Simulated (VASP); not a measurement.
Calculation: LDA (Ceperley-Alder, Perdew-Zunger), VASP's LDA PAW potentials (set 64) (plane waves; VASP 6.6.1).

Input for VASP

INCAR:
```
# general
SYSTEM   = CsPbBr3
PREC     = Accurate
ENCUT    = 400
LREAL    = F
LASPH    = T

# electronic loop
EDIFF    = 1E-8
NELM     = 100
ALGO     = Normal
LMAXMIX  = 4

# smearing
ISMEAR   = 0
SIGMA    = 0.01

# output
LWAVE    = F
LCHARG   = F

# other
LEPSILON = T
```

### POSCAR
```
CsPbBr3
1
    5.7790495137     0.0000000000     0.0000000000
    0.0000000000     5.7790495137     0.0000000000
    0.0000000000     0.0000000000     5.7790495137
Cs Pb Br
1 1 3
Direct
  0.0000000000   0.0000000000   0.0000000000
  0.5000000000   0.5000000000   0.5000000000
  0.5000000000   0.0000000000   0.5000000000
  0.0000000000   0.5000000000   0.5000000000
  0.5000000000   0.5000000000   0.0000000000
```

### KPOINTS
```
K-points
0
Gamma
 4 4 4
0 0 0
```

POTCAR, in this order: Cs_sv Pb_d Br (LDA.64 set). Program: vasp_std.

Output

**OUTCAR**
```
 ion  position               nearest neighbor table
   1  0.000  0.000  0.000-
   2  0.500  0.500  0.500-   3 2.89   4 2.89   5 2.89   5 2.89   3 2.89   4 2.89
   3  0.500  0.000  0.500-   2 2.89   2 2.89
   4  0.000  0.500  0.500-   2 2.89   2 2.89
   5  0.500  0.500  0.000-   2 2.89   2 2.89
  LATTYP: Found a simple cubic cell.
 ALAT       =     5.7790495137
 Subroutine PRICEL returns:
 Original cell was already a primitive cell.
 Subroutine GETGRP returns: Found 48 space group operations
The static configuration has the point symmetry O_h .
The dynamic configuration has the point symmetry O_h .
 Subroutine INISYM returns: Found 48 space group operations
 Subroutine IBZKPT returns following result:
 Found     10 irreducible k-points:

 Following reciprocal coordinates:
            Coordinates               Weight
  0.000000  0.000000  0.000000      1.000000
  0.250000  0.000000  0.000000      6.000000
  0.500000  0.000000  0.000000      3.000000
  0.250000  0.250000  0.000000     12.000000
  0.500000  0.250000  0.000000     12.000000
  0.500000  0.500000  0.000000      3.000000
  0.250000  0.250000  0.250000      8.000000
  0.500000  0.250000  0.250000     12.000000
  0.500000  0.500000  0.250000      6.000000
  0.500000  0.500000  0.500000      1.000000
 Subroutine IBZKPT_HF returns following result:
   k-points           NKPTS =     10   k-points in BZ     NKDIM =     10   number of bands    NBANDS=     26
   number of dos      NEDOS =    301   number of ions     NIONS =      5
   total plane-waves  NPLWV =  64000
   dimension x,y,z NGX =    40 NGY =   40 NGZ =   40
   dimension x,y,z NGXF=    80 NGYF=   80 NGZF=   80
   ions per type =               1   1   3
   PREC   = accura    normal or accurate (medium, high low for compatibility)
   ISTART =      0    job   : 0-new  1-cont  2-samecut
   ICHARG =      2    charge: 1-file 2-atom 10-const
   ISPIN  =      1    spin polarized calculation?
...
```

OSZICAR:
```
...
 Linear response to external field (no local field effect), progress :
  Direction:   2
       N       E                     dE             d eps       ncg     rms          rms(c)
RMM:   1    -0.351765097513E+01   -0.35177E+01   -0.21785E+01   922   0.564E+00
RMM:   2    -0.375639338865E+01   -0.23874E+00   -0.13284E-01   854   0.138E+00
RMM:   3    -0.377197051981E+01   -0.15577E-01   -0.27425E-02   873   0.382E-01
RMM:   4    -0.377299385486E+01   -0.10233E-02   -0.13323E-03   870   0.132E-01
RMM:   5    -0.377305203480E+01   -0.58180E-04   -0.28004E-04   892   0.578E-02
RMM:   6    -0.377305784142E+01   -0.58066E-05   -0.92223E-05   885   0.284E-02
RMM:   7    -0.377306131890E+01   -0.34775E-05    0.65622E-06   857   0.149E-02
RMM:   8    -0.377306143640E+01   -0.11750E-06   -0.11241E-05   799   0.711E-03
RMM:   9    -0.377306153067E+01   -0.94270E-07   -0.10772E-05   753   0.455E-03
RMM:  10    -0.377306157591E+01   -0.45239E-07    0.38909E-06   688   0.335E-03
RMM:  11    -0.377306158160E+01   -0.56968E-08   -0.89271E-06   651   0.267E-03
RMM:  12    -0.377306157977E+01    0.18343E-08   -0.50005E-06   636   0.248E-03
RMM:  13    -0.377306157693E+01    0.28384E-08   -0.67213E-06   644   0.242E-03
RMM:  14    -0.377306157753E+01   -0.60474E-09   -0.90158E-06   629   0.239E-03
RMM:  15    -0.377306157596E+01    0.15756E-08   -0.10398E-05   630   0.238E-03
 Linear response to external field (no local field effect), progress :
  Direction:   3
       N       E                     dE             d eps       ncg     rms          rms(c)
RMM:   1    -0.181582265018E+01   -0.18158E+01   -0.92440E+00   916   0.495E+00
RMM:   2    -0.193713924793E+01   -0.12132E+00   -0.13362E-01   853   0.116E+00
RMM:   3    -0.193892223776E+01   -0.17830E-02   -0.11050E-02   862   0.329E-01
RMM:   4    -0.193908615479E+01   -0.16392E-03   -0.47675E-04   869   0.111E-01
RMM:   5    -0.193910138823E+01   -0.15233E-04   -0.14176E-04   877   0.512E-02
RMM:   6    -0.193910353498E+01   -0.21467E-05   -0.32974E-05   876   0.254E-02
RMM:   7    -0.193910426395E+01   -0.72897E-06   -0.30586E-05   832   0.142E-02
RMM:   8    -0.193910445760E+01   -0.19365E-06   -0.11329E-05   783   0.688E-03
RMM:   9    -0.193910457646E+01   -0.11886E-06   -0.11001E-05   714   0.448E-03
RMM:  10    -0.193910459018E+01   -0.13722E-07   -0.10387E-05   672   0.313E-03
RMM:  11    -0.193910459872E+01   -0.85390E-08   -0.10389E-05   641   0.237E-03
RMM:  12    -0.193910460176E+01   -0.30414E-08   -0.10320E-05   637   0.224E-03
RMM:  13    -0.193910459736E+01    0.44032E-08   -0.74949E-06   632   0.218E-03
RMM:  14    -0.193910459829E+01   -0.93016E-09   -0.18665E-06   635   0.216E-03
 Linear response to external field, progress :
  Direction:   1
       N       E                     dE             d eps       ncg     rms          rms(c)
RMM:   1    -0.375732586295E+01   -0.37573E+01   -0.23287E+01  1655   0.565E+00
RMM:   2    -0.397296286510E+01   -0.21564E+00   -0.15944E-01  1524   0.137E+00    0.332E+00
RMM:   3    -0.377869277427E+01    0.19427E+00   -0.31611E-01  1366   0.264E+00    0.172E+00
RMM:   4    -0.383099651687E+01   -0.52304E-01   -0.30698E-01  1513   0.241E+00    0.361E-01
RMM:   5    -0.385831391678E+01   -0.27317E-01   -0.14914E-02  1577   0.651E-01    0.106E-01
RMM:   6    -0.387054226094E+01   -0.12228E-01   -0.11408E-03  1576   0.235E-01    0.323E-02
RMM:   7    -0.387136557077E+01   -0.82331E-03    0.30223E-04  1553   0.780E-02    0.125E-02
RMM:   8    -0.387196389833E+01   -0.59833E-03    0.36766E-05  1608   0.359E-02    0.493E-03
RMM:   9    -0.387191558521E+01    0.48313E-04   -0.50166E-05  1567   0.151E-02    0.238E-03
RMM:  10    -0.387193821982E+01   -0.22635E-04   -0.70913E-06  1636   0.679E-03    0.153E-03
RMM:  11    -0.387194063888E+01   -0.24191E-05   -0.89925E-07  1651   0.372E-03    0.246E-04
RMM:  12    -0.387193513908E+01    0.54998E-05   -0.44580E-06  1571   0.247E-03    0.137E-04
RMM:  13    -0.387193391866E+01    0.12204E-05   -0.13649E-06  1540   0.196E-03    0.521E-05
RMM:  14    -0.387193431930E+01   -0.40064E-06   -0.88939E-06  1383   0.178E-03    0.189E-05
RMM:  15    -0.387193419274E+01    0.12656E-06   -0.25432E-06  1217   0.171E-03    0.976E-06
 Linear response to external field, progress :
  Direction:   2
       N       E                     dE             d eps       ncg     rms          rms(c)
RMM:   1    -0.375732016880E+01   -0.37573E+01   -0.23287E+01  1655   0.565E+00
RMM:   2    -0.397295915421E+01   -0.21564E+00   -0.15960E-01  1523   0.138E+00    0.332E+00
RMM:   3    -0.377865825555E+01    0.19430E+00   -0.31485E-01  1365   0.264E+00    0.172E+00
RMM:   4    -0.383099024345E+01   -0.52332E-01   -0.30676E-01  1515   0.241E+00    0.361E-01
RMM:   5    -0.385822075142E+01   -0.27231E-01   -0.14977E-02  1576   0.651E-01    0.106E-01
RMM:   6    -0.387051592609E+01   -0.12295E-01   -0.11710E-03  1575   0.236E-01    0.322E-02
RMM:   7    -0.387135747416E+01   -0.84155E-03    0.12564E-04  1555   0.798E-02    0.124E-02
RMM:   8    -0.387195709858E+01   -0.59962E-03    0.96514E-05  1599   0.361E-02    0.485E-03
RMM:   9    -0.387191048835E+01    0.46610E-04   -0.74899E-05  1574   0.153E-02    0.232E-03
RMM:  10    -0.387193451238E+01   -0.24024E-04    0.36829E-06  1634   0.693E-03    0.156E-03
RMM:  11    -0.387193793734E+01   -0.34250E-05   -0.76348E-06  1662   0.369E-03    0.147E-04
RMM:  12    -0.387193168122E+01    0.62561E-05   -0.48277E-06  1528   0.254E-03    0.122E-04
RMM:  13    -0.387193043032E+01    0.12509E-05   -0.34326E-06  1538   0.205E-03    0.392E-05
RMM:  14    -0.387193057854E+01   -0.14822E-06   -0.61559E-06  1353   0.186E-03    0.170E-05
RMM:  15    -0.387193058847E+01   -0.99361E-08   -0.11859E-05  1224   0.179E-03    0.812E-06
 Linear response to external field, progress :
  Direction:   3
       N       E                     dE             d eps       ncg     rms          rms(c)
RMM:   1    -0.375747744305E+01   -0.37575E+01   -0.23289E+01  1651   0.564E+00
RMM:   2    -0.397298510180E+01   -0.21551E+00   -0.15990E-01  1524   0.137E+00    0.332E+00
RMM:   3    -0.377883162082E+01    0.19415E+00   -0.31583E-01  1357   0.264E+00    0.172E+00
RMM:   4    -0.383110067130E+01   -0.52269E-01   -0.30662E-01  1514   0.241E+00    0.361E-01
RMM:   5    -0.385818833204E+01   -0.27088E-01   -0.14827E-02  1571   0.648E-01    0.106E-01
RMM:   6    -0.387058036648E+01   -0.12392E-01   -0.10200E-03  1575   0.233E-01    0.320E-02
RMM:   7    -0.387138959437E+01   -0.80923E-03   -0.10034E-03  1547   0.763E-02    0.124E-02
RMM:   8    -0.387200677767E+01   -0.61718E-03   -0.21147E-05  1600   0.357E-02    0.470E-03
RMM:   9    -0.387196314909E+01    0.43629E-04    0.12703E-05  1567   0.150E-02    0.220E-03
RMM:  10    -0.387199232484E+01   -0.29176E-04   -0.38431E-05  1642   0.652E-03    0.127E-03
RMM:  11    -0.387198942471E+01    0.29001E-05   -0.52906E-06  1656   0.363E-03    0.196E-04
RMM:  12    -0.387198533262E+01    0.40921E-05    0.54353E-07  1551   0.249E-03    0.118E-04
RMM:  13    -0.387198477166E+01    0.56096E-06   -0.16859E-06  1531   0.199E-03    0.362E-05
RMM:  14    -0.387198511707E+01   -0.34541E-06   -0.88404E-07  1293   0.183E-03    0.187E-05
RMM:  15    -0.387198509377E+01    0.23305E-07   -0.12547E-05  1225   0.178E-03    0.102E-05
RMM:  16    -0.387198539517E+01   -0.30140E-06   -0.12479E-05  1226   0.176E-03    0.347E-06
```

OUTCAR:
```
------------------------ aborting loop because EDIFF is reached ----------------------------------------

 HEAD OF MICROSCOPIC STATIC DIELECTRIC TENSOR (INDEPENDENT PARTICLE, excluding Hartree and local field effects)
 ------------------------------------------------------
           8.474824     0.000000    -0.000000
           0.000000     8.474824    -0.000000
           0.000000     0.000000     8.474824
 ------------------------------------------------------

 MACROSCOPIC STATIC DIELECTRIC TENSOR (including local field effects in DFT)
 ------------------------------------------------------
           7.938363    -0.000000    -0.000000
          -0.000000     7.938363     0.000000
          -0.000000    -0.000000     7.938363
 ------------------------------------------------------

 PIEZOELECTRIC TENSOR (including local field effects)  for field in x, y, z        (e  Angst)
          XX          YY          ZZ          XY          YZ          ZX
  --------------------------------------------------------------------------------
  x     0.00000     0.00000     0.00000     0.00000     0.00000     0.00000
  y     0.00000     0.00000     0.00000     0.00000     0.00000     0.00000
  z     0.00000     0.00000     0.00000     0.00000     0.00000     0.00000

 PIEZOELECTRIC TENSOR (including local field effects)  for field in x, y, z        (C/m^2)
          XX          YY          ZZ          XY          YZ          ZX
  --------------------------------------------------------------------------------
  x     0.00000     0.00000     0.00000     0.00000     0.00000     0.00000
  y     0.00000     0.00000     0.00000     0.00000     0.00000     0.00000
  z     0.00000     0.00000     0.00000     0.00000     0.00000     0.00000

 BORN EFFECTIVE CHARGES (including local field effects) (in |e|, cummulative output)
 ---------------------------------------------------------------------------------
 ion    1
    1     1.57060     0.00000    -0.00000
    2     0.00000     1.57060     0.00000
    3    -0.00000    -0.00000     1.57060
 ion    2
    1     4.51357     0.00000    -0.00000
    2     0.00000     4.51357     0.00000
    3    -0.00000    -0.00000     4.51357
 ion    3
    1    -0.10865     0.00000     0.00000
    2     0.00000    -5.86687     0.00000
    3     0.00000    -0.00000    -0.10865
 ion    4
    1    -5.86687    -0.00000     0.00000
    2     0.00000    -0.10865     0.00000
    3    -0.00000    -0.00000    -0.10865
 ion    5
    1    -0.10865    -0.00000     0.00000
    2    -0.00000    -0.10865    -0.00000
    3    -0.00000    -0.00000    -5.86687
```
(Selected blocks of OUTCAR.)

The dielectric response may not be converged in the k-mesh; for small gaps it tends to come out too large.

The compound is CsPbBr3 in the cubic perovskite structure, the ideal cubic form; the compound distorts at low or room temperature. It was relaxed first.
